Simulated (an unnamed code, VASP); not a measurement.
## Cross-check of Al (111) between VASP and the unnamed code

Wanted: the spread between two codes on one cell, functional and k mesh. Of the first pair: The structure shown is the start of the unnamed-code relaxation below; VASP solves that cell, so the two are compared at the walk's first step.

Calculated with the unnamed code; plane waves, with VASP 6.6.1 beside it; RPBE.

### 1. Starting point

The cell holds 4 atoms: 4 Al. Cell: a = 2.864 Å, b = 2.864 Å, c = 25.015 Å, α = 90.0°, β = 90.0°, γ = 60.0°. Vacuum lies along c.

### 2. The unnamed code: relaxation, RPBE

The unnamed code runs on its default PAW (the set named soft_2) files.

The two programs are compared at the cell with which this relaxation starts, whose forces are those of its first step.

input.yaml reads:

```yaml
crystal:
  lattice:
    - [2.8637824638, 0.0, 0.0]
    - [1.4318912319, 2.4801083646, 0.0]
    - [0.0, 0.0, 25.0148057707]
  atoms:
    - { symbol: Al, position: [0.0, 0.0, 0.3597869231] }
    - { symbol: Al, position: [0.3333333333, 0.3333333333, 0.4532623077] }
    - { symbol: Al, position: [0.6666666667, 0.6666666667, 0.5467376923] }
    - { symbol: Al, position: [0.0, 0.0, 0.6402130769] }
kpoints:
  mp_grid: { grid: [12, 12, 1] }
hamiltonian:
  xc: rpbe
scf:
  occupations: { method: fermi_dirac, width: 0.1 }
  convergence: { dr2_threshold: 1.0e-08 }
efield:
  axis: 3
  dipole_correction: true
  ramp_position: 0.97
  ramp_width: 0.06
relax:
  f_tol: 0.02
  max_steps: 60
  constraints: [{ sites: [0, 1] }]
output:
  write_potential: true
  write_density: true
  volumetric_format: npy
```

The run is started by

```
$ dft run input.yaml --threads 4 --pin off --max-ram 6144MiB --backend cpu --events-out ev --progress --plain --runs-dir out
```

Numbers of over 12 decimals in the logs are rounded to 6 here.

Output:

```text
Engine: dft, aarch64-unknown-linux-gnu
Pseudopotentials: kind: paw
Pseudopotential: Al, paw, valence charge 3, recommended cutoff 420 eV (normal), Al.paw
Functional definition: RPBE
  parameter kappa = 0.804
  parameter beta = 0.066725
  exchange = rpbe_x(kappa = kappa, mu = beta*pi^2/3)
  correlation = pbe_c(beta = beta)
Crystal: 4 atoms, lattice volume = 177.667 Å³
Basis set: ecut = 420 eV, 3467 PW (Γ), exchange–correlation on 40×40×360 points (8 copies of the dense FFT grid, shifted against one another)
Bands: 10, of which v1, the nominal top of the filled ones, is band 6 counted from 1 (5 counted from 0)
Symmetry: 6 space group operations
k-points: 19 of 144 (time reversal used)
Non-local potential: Al, projectors of the file, l = 0: 2, l = 1: 2, l = 2: 1
PAW form: soft (Blöchl's): semilocal exchange-correlation on the pseudo side does not see the compensation charge
PAW frozen core: Al, regenerated for the run's functional, and the local potential with it (the file was generated under x = pbe(κ = 0.804, μ = 0.219515), c = pbe(β = 0.066725))
PAW one-centre angular grid: Al, 110 points (default); XC on 64 Gauss nodes
Initial density: superposition of atomic densities (neutral atoms: chi_scale 0, normalization atom), corrected by the library's trained network
Initial wavefunctions: pseudopotential atomic-orbital guess
Functional: x = rpbe, c = pbe(β = 0.066725)
SCF iter   1: F=—  HF=-2161.117334 eV  |F-HF|=—  |Δ(HF+E_count)|=         —  Δρ=1.72e-3  dr2=3.61e-2  ethr=1.77e-3  p=-0.000 e·Å  D=-1.79e-14 V/Å  ΔV_dip=0.00 eV  dr2_dipole=1.07e-6  V_vac-E_F(+/−)=3.86/3.86 eV  ⟨swp⟩=8.3  Hψ=1728  notcnv=0
efield: sawtooth ramp at fractional position 0.9700 (set: `efield.ramp_position`, or a place that a band, a saddle search or an elastic batch's reference lends), width 0.0600; the density the first Hamiltonian is built on has a dipole p = -0.000 e·Å; the dipole correction subtracts the counter field D = -1.79e-14 V/Å, which shifts the + side's vacuum level by +0.00 eV against the − side's; the planar-averaged density in the ramp window peaks in size at 6.8e-6 e/Å³
preconditioner: auto → LDOS  [metal: Δε(μ)=0.106 eV  Ē_g=6.474 eV  σ=0.100 eV  W_gap=0.25  n_scr=12 (ndim 8)  ℏωp=9.7 eV  f_vac=0.517  D(μ)=1.92/eV (n_scr^D=10)  β→1.0]
SCF iter   2: F=—  HF=-2161.113509 eV  |F-HF|=—  |Δ(HF+E_count)|=   3.82e-3  Δρ=4.40e-4  dr2=4.88e-4  ethr=3.01e-4  p=-0.000 e·Å  D=-2.33e-5 V/Å  ΔV_dip=0.00 eV  dr2_dipole=8.63e-7  V_vac-E_F(+/−)=3.96/3.96 eV  ⟨swp⟩=1.6  Hψ=378  notcnv=0
SCF iter   3: F=—  HF=-2161.113646 eV  |F-HF|=—  |Δ(HF+E_count)|=   1.37e-4  Δρ=1.47e-4  dr2=1.71e-4  ethr=4.07e-6  p=-0.000 e·Å  D=-9.78e-6 V/Å  ΔV_dip=0.00 eV  dr2_dipole=9.39e-10  V_vac-E_F(+/−)=3.97/3.97 eV  ⟨swp⟩=2.6  Hψ=387  notcnv=0
SCF iter   4: F=—  HF=-2161.113642 eV  |F-HF|=—  |Δ(HF+E_count)|=   4.80e-6  Δρ=3.03e-5  dr2=5.44e-6  ethr=1.42e-6  p=-0.000 e·Å  D=-4.61e-6 V/Å  ΔV_dip=0.00 eV  dr2_dipole=1.66e-9  V_vac-E_F(+/−)=3.97/3.97 eV  ⟨swp⟩=2.6  Hψ=308  notcnv=0
SCF iter   5: F=—  HF=-2161.113566 eV  |F-HF|=—  |Δ(HF+E_count)|=   7.58e-5  Δρ=6.95e-6  dr2=1.80e-7  ethr=4.53e-8  p=-0.000 e·Å  D=-1.91e-6 V/Å  ΔV_dip=0.00 eV  dr2_dipole=3.46e-11  V_vac-E_F(+/−)=3.97/3.97 eV  ⟨swp⟩=2.3  Hψ=319  notcnv=0
SCF iter   6: F=—  HF=-2161.113566 eV  |F-HF|=—  |Δ(HF+E_count)|=   2.90e-7  Δρ=1.71e-6  dr2=2.04e-8  ethr=8.33e-11  p=-0.000 e·Å  D=-8.23e-7 V/Å  ΔV_dip=0.00 eV  dr2_dipole=5.17e-13  V_vac-E_F(+/−)=3.97/3.97 eV  ⟨swp⟩=10.1  Hψ=1371  notcnv=0
SCF iter   7: F=-2161.113566 eV  HF=-2161.113566 eV  |F-HF|=1.51e-9  |Δ(HF+E_count)|=   3.52e-8  Δρ=3.71e-7  dr2=1.07e-9  ethr=8.33e-11  p=-0.000 e·Å  D=-1.42e-7 V/Å  ΔV_dip=0.00 eV  dr2_dipole=1.71e-13  V_vac-E_F(+/−)=3.97/3.97 eV  ⟨swp⟩=8.9  Hψ=1195  notcnv=0
SCF 1 converged in 7 iterations: F = -2161.113566 eV  dr2 = 1.07e-9
  greatest PAW one-centre occupation: 0.456 electrons in one spin orbital (limit 2), on the Al atom at site 0 (counted from 0), in its partial waves of l = 0
relax step   1: F+E_penalty+E_count = -2161.11356617 eV  Δ(F+E_penalty+E_count) = +0.000e0 eV  max|allowed force component| = 1.288e-1 eV/Å  Δτ_max = 0.0000 Å  (7 SCF iters, accepted)
[...]
relax step   2: F+E_penalty+E_count = -2161.11473810 eV  Δ(F+E_penalty+E_count) = -1.172e-3 eV  max|allowed force component| = 5.958e-2 eV/Å  Δτ_max = 0.0311 Å  (6 SCF iters, accepted)
[...]
relax step   3: F+E_penalty+E_count = -2161.11506352 eV  Δ(F+E_penalty+E_count) = -3.254e-4 eV  max|allowed force component| = 8.344e-4 eV/Å  Δτ_max = 0.0093 Å  (5 SCF iters, accepted)
NSCF: frozen V_eff on 19 k-points
the band table was solved once a step of the walk had ended and its energy, with any forces and stress, was formed, with the checks that follow a solve (2053 applications of the Hamiltonian). They found nothing against the state; the energy, forces and stress were not computed again (output.eigenvalues in the input reference)
WARN: The input density's exchange-correlation potential varies sharply where the density is thin. Do not read a vacuum level from v_tot or v_xc, or from such a field of the output density. On a cell that repeats whose density bears no net charge and no dipole along the vacuum's axis use v_es (v_loc + v_h of the components); under efield.dipole_correction with no amplitude use v_es + v_field, which holds any external [...]
SCF converged after 5 iterations
Free energy (F): -2161.115064 eV
Harris-Foulkes:  -2161.115064 eV  (|F-HF|=1.27e-8)
Internal energy: -2161.052705 eV  (E = F + TS)
E sigma→0 (E₀):  -2161.083884 eV
Entropy (-TS):   -0.062358 eV (-15.590 meV/atom)
Fermi energy:    0.550018 eV
Dipole field:    D = 0.000217 V/Å  (p = 0.000213 e·Å, saw-weighted, corrected)
Work function:   Φ+ = 3.9658 eV   Φ− = 3.9713 eV
Levels:          The Fermi level and band energies are counted from a zero that moves with the ramp; work functions are not
--- Per-component energies (eV) ---
  E_band       = -43.297804
  E_kinetic    = 87.157839
  E_local      = -2982.874291  (includes V_loc(G=0)·N_el)
  E_nonlocal   = 40.169008
  E_hartree    = 1469.040824
  E_xc         = -157.134852
  E_vxc        = -112.293217  (∫ρ·V_xc dr)
  E_paw        = -1880.162865  (= ΣΔE_a)
  E_vpaw       = -13.539286  (= ΣTr[D̂ρ^β])
  E_aug_tail   = -0.000006  (compensation charges beyond the density's cutoff)
  E_efield     = 0.000000  (sawtooth field / dipole correction)
  E_vefield    = 0.000012  (∫n·V_field dr)
  E_ewald      = 1262.820683
  E_core_change = -0.069045  (= ΣΔE_core)
  E_smearing   = -0.062358  (= −TS)
  E_closure    = -0.000000  (closes the sum)
  Σ components = -2161.115064   (vs F -2161.115064, Δ=0.00e0)
--- Forces (eV/Å), atoms counted from 1 ---
  atom   1  Al     0.00000000     0.00000000    -0.06534916
  atom   2  Al     0.00000000     0.00000000     0.06493921
  atom   3  Al     0.00000000    -0.00000000    -0.00041305
  atom   4  Al     0.00000000    -0.00000000     0.00083437
  max |Σ_I F_I| component: 1.14e-5 eV/Å
--- Band table (eV; the first three rows and the last of 19) ---
  k-point 0: bands = ["-10.1920", "-9.1335", "-7.5318", "-5.3025", "-2.8505", "0.0533", "2.6128", "3.9582", "4.4131", "5.4041"]
  k-point 1: bands = ["-10.0253", "-8.9677", "-7.3672", "-5.1382", "-2.6937", "0.2091", "2.7683", "4.1222", "4.5786", "5.5663"]
  k-point 2: bands = ["-9.5264", "-8.4714", "-6.8746", "-4.6474", "-2.2241", "0.6703", "3.2148", "4.5963", "5.0570", "5.7627"]
  k-point 18: bands = ["-2.4813", "-2.3917", "-2.3883", "-1.5176", "-1.4970", "-1.3615", "-0.0801", "-0.0779", "0.9655", "2.4590"]
--- Relaxed structure (3 steps of the walk, 3 accepted, 0 SCFs on fresh bases) ---
  F+E_penalty+E_count = -2161.11506352 eV   max|allowed force component| = 8.344e-4 eV/Å
  atoms:
    - { symbol: Al, position: [0.0, 0.0, 0.3597869231] }
    - { symbol: Al, position: [0.333333, 0.333333, 0.453262] }
    - { symbol: Al, position: [0.666667, 0.666667, 0.545867] }
    - { symbol: Al, position: [0, 0, 0.640320] }
```

Elapsed: 2.9 s, on 4 threads of Arm Neoverse V1, shared host; peak memory 0.38 GiB.

In the SCF lines HF is the Harris–Foulkes energy and dr2 the Hartree energy of the density residual, in eV; the loop may stop once dr2 is under the threshold and the program's other checks hold. Hψ counts applications of the Hamiltonian.

### 3. VASP: single point, RPBE, start cell, pair 1

The same cell, functional, mesh and smearing now go to VASP, with its own data sets.

Lines of VASP's logs that name or quote its potential files are left out.

INCAR reads:

```
SYSTEM = Al
PREC = Accurate
ENCUT = 400
EDIFF = 1E-06
NELM = 120
ISMEAR = -1
SIGMA = 0.1
LREAL = .FALSE.
ALGO = Normal
GGA = RP
NBANDS = 12
LORBIT = 11
LWAVE = .FALSE.
LCHARG = .FALSE.
ISIF = 2
LDIPOL = .TRUE.
IDIPOL = 3
DIPOL = 0.5 0.5 0.5
LVHAR = .TRUE.
LASPH = .TRUE.
GGA_COMPAT = .FALSE.
NELMDL = -8
KPAR = 4
```

POSCAR reads:

```
Al
1.0
    2.8637824638      0.0000000000      0.0000000000
    1.4318912319      2.4801083646      0.0000000000
    0.0000000000      0.0000000000     25.0148057707
Al
4
Direct
    0.0000000000      0.0000000000      0.3597869185
    0.3333333333      0.3333333333      0.4532623195
    0.6666666667      0.6666666667      0.5467376805
    0.0000000000      0.0000000000      0.6402130815
```

KPOINTS reads:

```
Automatic mesh
0
Gamma
12 12 1
0 0 0
```

The projector-augmented-wave data sets are Al (PBE family, release 64).

The run is started by

```
$ mpirun -np 4 vasp_std
```

Output:

```text
[banner, memory and clock lines left out]
running    4 mpi-ranks, on    1 nodes
 distrk:  each k-point on    1 cores,    4 groups
 distr:  one band on    1 cores,    1 groups

 POSCAR found type information on POSCAR Al
 POSCAR found :  1 types and       4 ions
|                                                                             |
|               ----> ADVICE to this user running VASP <----                  |
|                                                                             |
|     You enforced a specific xc type in the INCAR file but a different       |
|     [... a line on the potential file left out ...]
|     I HOPE YOU KNOW WHAT YOU ARE DOING!                                     |
|                                                                             |

 LDA part: xc-table for (Slater+PW92), standard interpolation
 POSCAR, INCAR and KPOINTS ok, starting setup
 FFT: planning ... GRIDC
 FFT: planning ... GRID_SOFT
 FFT: planning ... GRID
 WAVECAR not read
 entering main loop
       N       E                     dE             d eps       ncg     rms          rms(c)
DAV:   1     0.249658019944E+02    0.24966E+02   -0.34304E+03   456   0.570E+02
DAV:   2    -0.124430884531E+02   -0.37409E+02   -0.34048E+02   628   0.983E+01
DAV:   3    -0.139193254292E+02   -0.14762E+01   -0.14485E+01   580   0.203E+01
DAV:   4    -0.139675588593E+02   -0.48233E-01   -0.48192E-01   636   0.456E+00
DAV:   5    -0.139705570245E+02   -0.29982E-02   -0.29980E-02   752   0.102E+00
DAV:   6    -0.139706328265E+02   -0.75802E-04   -0.75802E-04   724   0.140E-01
DAV:   7    -0.139706349204E+02   -0.20939E-05   -0.20939E-05   740   0.228E-02
DAV:   8    -0.139706350039E+02   -0.83481E-07   -0.83372E-07   508   0.396E-03    0.378E+00
DAV:   9    -0.134874620611E+02    0.48317E+00   -0.22576E+00   496   0.590E+00    0.221E+00
DAV:  10    -0.134140474815E+02    0.73415E-01   -0.38101E-01   528   0.312E+00    0.120E+00
DAV:  11    -0.133777526521E+02    0.36295E-01   -0.12497E-01   572   0.157E+00    0.264E-01
DAV:  12    -0.133763474355E+02    0.14052E-02   -0.70471E-03   568   0.493E-01    0.177E-01
DAV:  13    -0.133737834549E+02    0.25640E-02   -0.19203E-03   576   0.228E-01    0.734E-02
DAV:  14    -0.133716420445E+02    0.21414E-02   -0.22793E-03   560   0.169E-01    0.405E-02
DAV:  15    -0.133708556758E+02    0.78637E-03   -0.11352E-03   528   0.123E-01    0.328E-02
DAV:  16    -0.133711231006E+02   -0.26742E-03   -0.29474E-04   512   0.822E-02    0.224E-02
DAV:  17    -0.133712145501E+02   -0.91450E-04   -0.48595E-05   532   0.322E-02    0.928E-03
DAV:  18    -0.133712872963E+02   -0.72746E-04   -0.61932E-06   536   0.142E-02    0.431E-03
DAV:  19    -0.133713426937E+02   -0.55397E-04   -0.12323E-05   508   0.125E-02    0.373E-03
DAV:  20    -0.133713417068E+02    0.98693E-06   -0.59289E-07   472   0.331E-03
   1 F= -.13371342E+02 E0= -.13340402E+02  d E =-.618794E-01
```

From OUTCAR (step 3):

```text
ion  position               nearest neighbor table
   1  0.000  0.000  0.360-   2 2.86   2 2.86   2 2.86
   2  0.333  0.333  0.453-   3 2.86   3 2.86   3 2.86   1 2.86   1 2.86   1 2.86
   3  0.667  0.667  0.547-   2 2.86   2 2.86   2 2.86   4 2.86   4 2.86   4 2.86
   4  0.000  0.000  0.640-   3 2.86   3 2.86   3 2.86

  LATTYP: Found a hexagonal cell.
 ALAT       =     2.8637824638
 C/A-ratio  =     8.7348833533

 Subroutine GETGRP returns: Found 12 space group operations
 (whereof 12 operations were pure point group operations)

The static configuration has the point symmetry D_3d.

 Found     19 irreducible k-points:

   k-points           NKPTS =     19   k-points in BZ     NKDIM =     19   number of bands    NBANDS=     12

   dimension x,y,z NGX =    20 NGY =   20 NGZ =  168
   dimension x,y,z NGXF=    40 NGYF=   40 NGZF=  336

   ENCUT  =  400.0 eV  29.40 Ry    5.42 a.u.   4.67  4.67 40.79*2*pi/ulx,y,z

   NELECT =      12.0000    total number of electrons

 k-points in reciprocal lattice and weights: Automatic mesh
   0.00000000  0.00000000  0.00000000       0.007
   0.08333333 -0.00000000  0.00000000       0.042
   0.16666667  0.00000000  0.00000000       0.042
   0.25000000  0.00000000  0.00000000       0.042
   0.33333333  0.00000000  0.00000000       0.042
   0.41666667  0.00000000  0.00000000       0.042
   0.50000000  0.00000000  0.00000000       0.021
   0.16666667  0.08333333  0.00000000       0.042
   0.25000000  0.08333333  0.00000000       0.083
[...]
-0.41666667  0.25000000  0.00000000       0.083
  -0.33333333  0.33333333  0.00000000       0.014

 dipolmoment           0.000000      0.000000     -0.000000 electrons x Angstroem

 average (electrostatic) potential at core
       1 -80.4143       2 -80.3214       3 -80.3214       4 -80.4143

 E-fermi :   0.5615

 k-point     1 :       0.0000    0.0000    0.0000
  band No.  band energies     occupation
    ...
      2      -9.1545      2.00000
      3      -7.5059      2.00000
      4      -5.2940      2.00000
      5      -2.8378      2.00000
      6       0.0603      1.98677
      7       2.6409      0.00000
      8       3.9928      0.00000
      9       4.2498      0.00000
     10       5.2784      0.00000
     11       5.5233      0.00000
    ...

 k-point     2 :       0.0833   -0.0000    0.0000
  band No.  band energies     occupation
    ...
      2      -8.9886      2.00000
      3      -7.3412      2.00000
      4      -5.1297      2.00000
      5      -2.6810      2.00000
      6       0.2161      1.93866
      7       2.7963      0.00000
      8       4.1569      0.00000
      9       4.4171      0.00000
     10       5.4390      0.00000
     11       5.6838      0.00000
    ...

 k-point     3 :       0.1667    0.0000    0.0000
  band No.  band energies     occupation
      1      -9.5077      2.00000
      2      -8.4921      2.00000
      3      -6.8485      2.00000
      4      -4.6389      2.00000
      5      -2.2113      2.00000
      6       0.6776      0.47698
      7       3.2418      0.00000
      8       4.6315      0.00000
      9       4.9101      0.00000
     10       5.7168      0.00000
    ...

  Total       -0.7515370     -0.7515370      0.1177740     -0.0000000      0.0000000     -0.0000000
  in kB       -6.7772441     -6.7772441      1.0620680     -0.0000000      0.0000000     -0.0000000
  external PRESSURE =      -4.1641401 kB  Pullay stress =       0.0000000 kB

  energy-cutoff  :      400.00
  volume of cell :      177.67
      direct lattice vectors                 reciprocal lattice vectors
     2.863782464  0.000000000  0.000000000     0.349188534 -0.201604094  0.000000000
     1.431891232  2.480108365  0.000000000     0.000000000  0.403208188  0.000000000
     0.000000000  0.000000000 25.014805771     0.000000000  0.000000000  0.039976325

 POSITION                                       TOTAL-FORCE (eV/Angst)
 -----------------------------------------------------------------------------------
      0.00000      0.00000      9.00000         0.000000     -0.000000     -0.060818
      1.43189      0.82670     11.33827         0.000000      0.000000      0.129490
      2.86378      1.65341     13.67654        -0.000000     -0.000000     -0.129490
      0.00000      0.00000     16.01481         0.000000      0.000000      0.060818
 -----------------------------------------------------------------------------------
    total drift:                                0.000000     -0.000000     -0.000000

  FREE ENERGIE OF THE ION-ELECTRON SYSTEM (eV)
  ---------------------------------------------------
  free  energy   TOTEN  =       -13.3713417068 eV

  energy  without entropy=      -13.3094622976  energy(sigma->0) =      -13.34040200

 vacuum level on the upper side and lower side of the slab         4.544         4.544

 total charge
# of ion       s       p       d       tot
------------------------------------------
    1        0.451   0.306   0.000   0.757
    2        0.430   0.338   0.000   0.768
    3        0.430   0.338   0.000   0.768
    4        0.451   0.306   0.000   0.757
--------------------------------------------------
tot          1.762   1.289   0.000   3.050

[... 3 further parts left out ...]
```

### 4. Comparison

Known differences besides the potentials themselves: the cutoff is 420 eV in the unnamed code and 400 eV in VASP; the unnamed code makes its cores anew for this functional, VASP keeps those of its PBE data sets. Total energies have different zeros and are not compared.

Forces (eV/Å; atoms numbered as in POSCAR):

```csv
atom,"unnamed code x, y, z","VASP x, y, z"
Al1,"0.000, 0.000, -0.069","0.000, 0.000, -0.061"
Al2,"0.000, 0.000, 0.129","0.000, 0.000, 0.129"
Al3,"0.000, 0.000, -0.129","0.000, 0.000, -0.129"
Al4,"0.000, 0.000, 0.069","0.000, 0.000, 0.061"
```

The forces differ by 3.3 meV/Å r.m.s., which is 5.7 % of the r.m.s. force of 0.058 eV/Å (both taken over all components). Where the cell holds vacuum, a pressure given here is an average over it and none of the material.

### 5. The unnamed code: relaxation, RPBE

This run makes the geometry at which the two programs are then compared.

The structure compared here is the end of the unnamed-code relaxation.

This is the run of step 2 again, met here at its other cell.

(Part 1 of 2 ends here.)

[Lines on the potential files, build, host, timing and source positions are cut from VASP's logs without a mark.]

[Logs are printed without paths, hosts, clocks, repeated set-up lines and the standing remarks that a program may print on its own settings, such as how far it seeks lower states.]

[Hosts, paths, dates, database ids (printed as entryN), source tags and the programs' standing remarks are cut or masked in the printed files.]

[VASP runs that did not converge can be left out without a line of their own.]
